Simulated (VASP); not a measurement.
# Zn3Cd (Pnma) in VASP: single point with r2SCAN

Aim: the single point of Zn3Cd with r2SCAN.

Everything below comes from runs of VASP 6.6.1. Logs are shortened: lines on timing, memory, paths and dates and some standing lists are left out, and cuts for length are marked.

## 1. The cell of the first run

It takes space group Pnma (No. 62, orthorhombic). Conventional cell: a = 6.552 Å, b = 4.301 Å, c = 9.838 Å, α = 90.00°, β = 90.00°, γ = 90.00°. Zn (site symmetry m) has 6 Zn at 2.50 to 2.77 Å and 4 Cd at 2.92 to 3.10 Å within 3.3 Å. Within 3.3 Å of Zn (site symmetry m) lie 5 Zn at 2.50 to 2.82 Å and 5 Cd at 2.75 to 3.28 Å. Within 3.4 Å of Zn (site symmetry m) lie 7 Zn at 2.51 to 2.99 Å and 5 Cd at 3.04 to 3.37 Å. Within 3.7 Å of Cd (site symmetry m) lie 14 Zn at 2.75 to 3.37 Å and 2 Cd at 3.69 Å.

## 2. Single point, r2SCAN

POSCAR reads:

```
Zn3Cd
1.0
    6.5524150000      0.0000000000      0.0000000000
    0.0000000000      4.3011220000      0.0000000000
    0.0000000000      0.0000000000      9.8384020000
Zn Cd
12 4
Direct
    0.2160000000      0.2500000000      0.0420000000
    0.2840000000      0.7500000000      0.5420000000
    0.7160000000      0.2500000000      0.4580000000
    0.7840000000      0.7500000000      0.9580000000
    0.9610000000      0.2500000000      0.8530000000
    0.5390000000      0.7500000000      0.3530000000
    0.4610000000      0.2500000000      0.6470000000
    0.0390000000      0.7500000000      0.1470000000
    0.5350000000      0.2500000000      0.8970000000
    0.9650000000      0.7500000000      0.3970000000
    0.0350000000      0.2500000000      0.6030000000
    0.4650000000      0.7500000000      0.1030000000
    0.2790000000      0.2500000000      0.3360000000
    0.2210000000      0.7500000000      0.8360000000
    0.7790000000      0.2500000000      0.1640000000
    0.7210000000      0.7500000000      0.6640000000
```

INCAR.step1 reads:

```
PREC     = Accurate       # precision mode
ENCUT    = 520            # plane-wave cutoff, eV
ISMEAR   = -1             # smearing method
SIGMA    = 0.1            # smearing width, eV
LREAL    = Auto         
LASPH    = T              # aspherical terms in the spheres
NELM     = 80             # most SCF steps
NBANDS   = 110            # bands
GGA      = PE             # functional
ALGO     = Normal         # electronic algorithm
EDIFF    = 1E-4           # SCF threshold, eV
LWAVE    = T              # write WAVECAR
LCHARG   = F              # write CHGCAR
LUSENCCL = F
```

INCAR.step2 reads:

```
PREC     = Accurate       # precision mode
ENCUT    = 520            # plane-wave cutoff, eV
EDIFF    = 1E-6           # SCF threshold, eV
ISMEAR   = -1             # smearing method
SIGMA    = 0.1            # smearing width, eV
LREAL    = Auto         
LASPH    = T              # aspherical terms in the spheres
NELM     = 80             # most SCF steps
ALGO     = Normal         # electronic algorithm
ISIF     = 2              # what is computed and relaxed
LWAVE    = F              # write WAVECAR
LCHARG   = T              # write CHGCAR
METAGGA  = R2SCAN         # meta-GGA
LMIXTAU  = T            
LELF     = T              # ELF
LVHAR    = T            
NBANDS   = 110            # bands
ISTART   = 1            
LUSENCCL = F
```

KPOINTS reads:

```
Automatic mesh
0
Gamma
  5 8 4
```

Potentials or basis: VASP PAW PBE potentials, release 64 (Zn, Cd).

Started as:

```console
$ cat potpaw_PBE.64/Zn/POTCAR potpaw_PBE.64/Cd/POTCAR > POTCAR
$ cp INCAR.step1 INCAR
$ mpirun -np 1 vasp_std > vasp.out
$ cp INCAR.step2 INCAR
$ mpirun -np 1 vasp_std > vasp.out
```

OUTCAR:

```text
PREC = Accurate
   ENCUT = 520
   EDIFF = 1E-6
   ISMEAR = -1
   LREAL = Auto
   LASPH = T
   NELM = 80
   ISIF = 2
   METAGGA = R2SCAN
   ISTART = 1

 ion  position               nearest neighbor table
   1  0.216  0.250  0.042-   5 2.50   9 2.53   8 2.65   8 2.65  12 2.77  12 2.77  13 2.92  14 2.96
                            14 2.96  15 3.10
   2  0.284  0.750  0.542-   6 2.50  10 2.53   7 2.65   7 2.65  11 2.77  11 2.77  14 2.92  13 2.96
                            13 2.96  16 3.10
   3  0.716  0.250  0.458-   7 2.50  11 2.53   6 2.65   6 2.65  10 2.77  10 2.77  15 2.92  16 2.96
                            16 2.96  13 3.10
   4  0.784  0.750  0.958-   8 2.50  12 2.53   5 2.65   5 2.65   9 2.77   9 2.77  16 2.92  15 2.96
                            15 2.96  14 3.10
   5  0.961  0.250  0.853-   1 2.50  11 2.51   4 2.65   4 2.65  14 2.75  14 2.75   9 2.82  16 3.25
                            16 3.25  15 3.28
   6  0.539  0.750  0.353-   2 2.50  12 2.51   3 2.65   3 2.65  13 2.75  13 2.75  10 2.82  15 3.25
                            15 3.25  16 3.28
   7  0.461  0.250  0.647-   3 2.50   9 2.51   2 2.65   2 2.65  16 2.75  16 2.75  11 2.82  14 3.25
                            14 3.25  13 3.28
   8  0.039  0.750  0.147-   4 2.50  10 2.51   1 2.65   1 2.65  15 2.75  15 2.75  12 2.82  13 3.25
                            13 3.25  14 3.28
   9  0.535  0.250  0.897-   7 2.51   1 2.53   4 2.77   4 2.77   5 2.82  12 2.99  12 2.99  14 3.04
                            14 3.04  15 3.08  16 3.37  16 3.37
  10  0.965  0.750  0.397-   8 2.51   2 2.53   3 2.77   3 2.77   6 2.82  11 2.99  11 2.99  13 3.04
                            13 3.04  16 3.08  15 3.37  15 3.37
  11  0.035  0.250  0.603-   5 2.51   3 2.53   2 2.77   2 2.77   7 2.82  10 2.99  10 2.99  16 3.04
                            16 3.04  13 3.08  14 3.37  14 3.37
  12  0.465  0.750  0.103-   6 2.51   4 2.53   1 2.77   1 2.77   8 2.82   9 2.99   9 2.99  15 3.04
                            15 3.04  14 3.08  13 3.37  13 3.37
  13  0.279  0.250  0.336-   6 2.75   6 2.75   1 2.92   2 2.96   2 2.96  10 3.04  10 3.04  11 3.08
                             3 3.10   8 3.25   8 3.25   7 3.28  12 3.37  12 3.37  15 3.69  15 3.69
  14  0.221  0.750  0.836-   5 2.75   5 2.75   2 2.92   1 2.96   1 2.96   9 3.04   9 3.04  12 3.08
                             4 3.10   7 3.25   7 3.25   8 3.28  11 3.37  11 3.37  16 3.69  16 3.69
  15  0.779  0.250  0.164-   8 2.75   8 2.75   3 2.92   4 2.96   4 2.96  12 3.04  12 3.04   9 3.08
                             1 3.10   6 3.25   6 3.25   5 3.28  10 3.37  10 3.37  13 3.69  13 3.69
  16  0.721  0.750  0.664-   7 2.75   7 2.75   4 2.92   3 2.96   3 2.96  11 3.04  11 3.04  10 3.08
                             2 3.10   5 3.25   5 3.25   6 3.28   9 3.37   9 3.37  14 3.69  14 3.69

  LATTYP: Found a simple orthorhombic cell.
 ALAT       =     4.3011220000
 B/A-ratio  =     1.5234199355
 C/A-ratio  =     2.2874036124

  Lattice vectors:

 A1 = (   0.0000000000,  -4.3011220000,   0.0000000000)
 A2 = (   6.5524150000,   0.0000000000,   0.0000000000)
 A3 = (   0.0000000000,   0.0000000000,   9.8384020000)

Analysis of symmetry for initial positions (statically):
=====================================================================
 Subroutine PRICEL returns:
 Original cell was already a primitive cell.

 Routine SETGRP: Setting up the symmetry group for a
 simple orthorhombic supercell.

 Subroutine GETGRP returns: Found  8 space group operations
 (whereof  2 operations were pure point group operations)
 out of a pool of  8 trial point group operations.

The static configuration has the point symmetry S_2 .
 The point group associated with its full space group is D_2h.

Analysis of symmetry for dynamics (positions and initial velocities):
=====================================================================
 Subroutine PRICEL returns:
 Original cell was already a primitive cell.

 Routine SETGRP: Setting up the symmetry group for a
 simple orthorhombic supercell.

 Subroutine GETGRP returns: Found  8 space group operations
 (whereof  2 operations were pure point group operations)
 out of a pool of  8 trial point group operations.

The dynamic configuration has the point symmetry S_2 .
 The point group associated with its full space group is D_2h.

 Subroutine INISYM returns: Found  8 space group operations
 (whereof  2 operations are pure point group operations),
 and found     1 'primitive' translations

----------------------------------------------------------------------------------------

                                     Primitive cell

  volume of cell :     277.2731

[... 55 lines left out ...]
  Cartesian coordinates                     Fractional coordinates (reciprocal lattice)
     0.030523097  0.000000000  0.000000000     0.200000000  0.000000000  0.000000000
     0.000000000  0.029062184  0.000000000     0.000000000  0.125000000  0.000000000
     0.000000000  0.000000000  0.025410631     0.000000000  0.000000000  0.250000000

  Length of vectors
     0.030523097  0.029062184  0.025410631

  Shift w.r.t. Gamma in fractional coordinates (k-lattice)
     0.000000000  0.000000000  0.000000000

 Subroutine IBZKPT returns following result:
 ===========================================

 Found     45 irreducible k-points:

 Following reciprocal coordinates:
            Coordinates               Weight
  0.000000  0.000000  0.000000      1.000000
  0.200000  0.000000  0.000000      2.000000
  0.400000  0.000000  0.000000      2.000000
  0.000000  0.125000  0.000000      2.000000
  0.200000  0.125000  0.000000      4.000000
  0.400000  0.125000  0.000000      4.000000
[... 16 lines left out ...]
  0.200000  0.250000  0.250000      8.000000
  0.400000  0.250000  0.250000      8.000000
 [... further k-points ...]
   k-points           NKPTS =     45   k-points in BZ     NKDIM =     45   number of bands    NBANDS=    110
   number of dos      NEDOS =    301   number of ions     NIONS =     16
   total plane-waves  NPLWV = 128000
   dimension x,y,z NGX =    50 NGY =   32 NGZ =   80
   dimension x,y,z NGXF=   100 NGYF=   64 NGZF=  160
   ions per type =              12   4
   NGX,Y,Z   is equivalent  to a cutoff of  12.69, 12.37, 13.52 a.u.
   NGXF,Y,Z  is equivalent  to a cutoff of  25.37, 24.74, 27.04 a.u.
 SYSTEM =  unknown system
   PREC   = accura    normal or accurate (medium, high low for compatibility)
   ISTART =      1    job   : 0-new  1-cont  2-samecut
   ICHARG =      0    charge: 1-file 2-atom 10-const
   ISPIN  =      1    spin polarized calculation?
   LNONCOLLINEAR =      F non collinear calculations
   LSORBIT =      F    spin-orbit coupling
   LASPH  =      T    aspherical Exc in radial PAW
   ENCUT  =  520.0 eV  38.22 Ry    6.18 a.u.  12.18  8.00 18.29*2*pi/ulx,y,z
   NELM   =     80;   NELMIN=  2; NELMDL=  0     # of ELM steps
   EDIFF  = 0.1E-05   stopping-criterion for ELM
   LREAL  =      T    real-space projection
   EDIFFG = 0.1E-04   stopping-criterion for IOM
   NSW    =      0    number of steps for IOM
   IBRION =     -1    ionic relax: 0-MD 1-quasi-New 2-CG
   NFREE  =      0    steps in history (QN), initial steepest desc. (CG)
   ISIF   =      2    stress and relaxation
   ISYM   =      2    0-nonsym 1-usesym 2-fastsym
   POTIM  = 0.5000    time-step for ionic-motion
   TEBEG  =    0.0;   TEEND  =   0.0 temperature during run
   PSTRESS=    0.0 pullay stress
   NELECT =     192.0000    total number of electrons
   NUPDOWN=      -1.0000    fix difference up-down
   EMIN   =  10.00;   EMAX   =-10.00  energy-range for DOS
   EFERMI =   0.00;   METHOD = LEGACY
   ISMEAR =    -1;   SIGMA  =   0.10  broadening in eV -4-tet -1-fermi 0-gaus
   EFERMI_NEDOS =   21; number of points for ismear=-14 and -15
   IALGO  =     38    algorithm
   IMIX   =      4    mixing-type and parameters
     AMIX     =   0.40;   BMIX     =  1.00
     AMIX_MAG =   1.60;   BMIX_MAG =  1.00
  volume/ion in A,a.u.               =      17.33       116.95
  Fermi-wavevector in a.u.,A,eV,Ry     =   1.448347  2.736979 28.541070  2.097709
  Thomas-Fermi vector in A             =   2.566198
   LORBIT       =      0    0 simple, 1 ext, 2 COOP (PROOUT), +10 PAW based schemes
   METAGGA = R2SCAN    functional components
   LHFCALC =     F    Hartree Fock is set to
   AEXX    =    0.0000 exact exchange contribution
   IVDW    =     0    specifies the selected vdW correction
   LEPSILON=     F    determine dielectric tensor
   LRPA    =     F    only Hartree local field effects (RPA)
 non-spin polarized calculation
  energy-cutoff  :      520.00
  volume of cell :      277.27
 maximum number of plane-waves:      7502
 NGX is ok and might be reduce to    50
   NGX = 25   NGY = 15   NGZ = 37

 number of electron     192.0000120 magnetization

 Free energy of the ion-electron system (eV)
  ---------------------------------------------------
  ext. energy  EPLUGINS =         0.00000000
  ---------------------------------------------------
  free energy    TOTEN  =      -185.00876256 eV

  energy without entropy =     -184.84346572  energy(sigma->0) =     -184.92611414

 E-fermi :   2.6522     XC(G=0): -12.1462

 val. band max:        2.6439704561   @ k =   0.4000   0.2500   0.5000
 cond. band min:       2.6615397796   @ k =   0.4000   0.3750   0.0000
 fundamental gap:      0.0175693236
 Fermi energy:         2.6522202501

 k-point     1 :       0.0000    0.0000    0.0000
  band No.  band energies     occupation
      1      -7.4801      2.00000
      2      -7.0085      2.00000
      3      -6.9463      2.00000
      4      -6.9303      2.00000
      5      -6.8769      2.00000
      6      -6.8655      2.00000
[... 2653 lines left out ...]
    107       6.8228      0.00000
    108       7.3409      0.00000

 [... further k-points ...]

 [bands above 108 left out]

------------------------ aborting loop because EDIFF is reached ----------------------------------------

  FORCE on cell =-STRESS in cart. coord.  units (eV):
  Direction    XX          YY          ZZ          XY          YZ          ZX
  --------------------------------------------------------------------------------------
  -------------------------------------------------------------------------------------
  Total        0.4913668     -2.0075897      1.1736794      0.0000000      0.0000000      0.0000000
  in kB        2.8392827    -11.6005295      6.7819147      0.0000000      0.0000000      0.0000000
  external PRESSURE =      -0.6597774 kB  Pullay stress =       0.0000000 kB

 VOLUME and BASIS-vectors are now :
 -----------------------------------------------------------------------------
  energy-cutoff  :      520.00
  volume of cell :      277.27
      direct lattice vectors                 reciprocal lattice vectors
     6.552415000  0.000000000  0.000000000     0.152615486  0.000000000  0.000000000
     0.000000000  4.301122000  0.000000000     0.000000000  0.232497474  0.000000000
     0.000000000  0.000000000  9.838402000     0.000000000  0.000000000  0.101642523

 POSITION                                       TOTAL-FORCE (eV/Angst)
 -----------------------------------------------------------------------------------
      1.41532      1.07528      0.41321         0.173650     -0.000000      0.443639
      1.86089      3.22584      5.33241        -0.173650      0.000000      0.443639
      4.69153      1.07528      4.50599         0.173650     -0.000000     -0.443639
      5.13709      3.22584      9.42519        -0.173650      0.000000     -0.443639
      6.29687      1.07528      8.39216        -0.809294      0.000000     -0.165447
      3.53175      3.22584      3.47296         0.809294     -0.000000     -0.165447
[... 8 lines left out ...]
      5.10433      1.07528      1.61350        -0.282569      0.000000      0.175982
      4.72429      3.22584      6.53270         0.282569      0.000000      0.175982
 -----------------------------------------------------------------------------------
    total drift:                               -0.000000      0.000000      0.000000

  FREE ENERGIE OF THE ION-ELECTRON SYSTEM (eV)
  ---------------------------------------------------
  free  energy   TOTEN  =      -185.0087625645 eV

  energy  without entropy=     -184.8434657189  energy(sigma->0) =     -184.92611414
```

Wall time 15 min (1 × NVIDIA H100 80GB with 1 thread of AMD EPYC 7R13 (Zen 3), shared host); peak memory 2 GiB.

Results:

* Free energy: -185.0088 eV
* Pressure: -0.1 GPa
* Largest force: 0.826 eV/Å
* Band gap on the k mesh: zero (bands 96 and 97 overlap by 2.15 eV)

Forces on the atoms (eV/Å):
```
Zn   0.174  0.000  0.444
Zn  -0.174  0.000  0.444
Zn   0.174  0.000 -0.444
Zn  -0.174  0.000 -0.444
Zn  -0.809  0.000 -0.165
Zn   0.809  0.000 -0.165
Zn  -0.809  0.000  0.165
Zn   0.809  0.000  0.165
Zn   0.437  0.000  0.225
Zn  -0.437  0.000  0.225
Zn   0.437  0.000 -0.225
Zn  -0.437  0.000 -0.225
Cd  -0.283  0.000 -0.176
Cd   0.283  0.000 -0.176
Cd  -0.283  0.000  0.176
Cd   0.283  0.000  0.176
```

Stress tensor (GPa, compression positive):
```
 0.28  0.00  0.00
 0.00 -1.16  0.00
 0.00  0.00  0.68
```

Levels at points of the mesh, in eV from the Fermi level:
```
           k point  band 94  band 95  band 96  band 97  band 98  band 99
(0.00, 0.00, 0.00)     0.63     0.66     0.71     1.08     1.32     1.46
(0.00, 0.50, 0.00)    -1.87    -1.67    -1.67    -0.94    -0.94    -0.26
(0.00, 0.00, 0.50)    -1.05     0.87     0.87     1.23     1.23     2.78
(0.00, 0.50, 0.50)    -2.91    -2.51    -2.51    -0.02    -0.02     0.12
```

Caveat: the PAW data sets were made with another functional, which shifts forces and pressure a little.
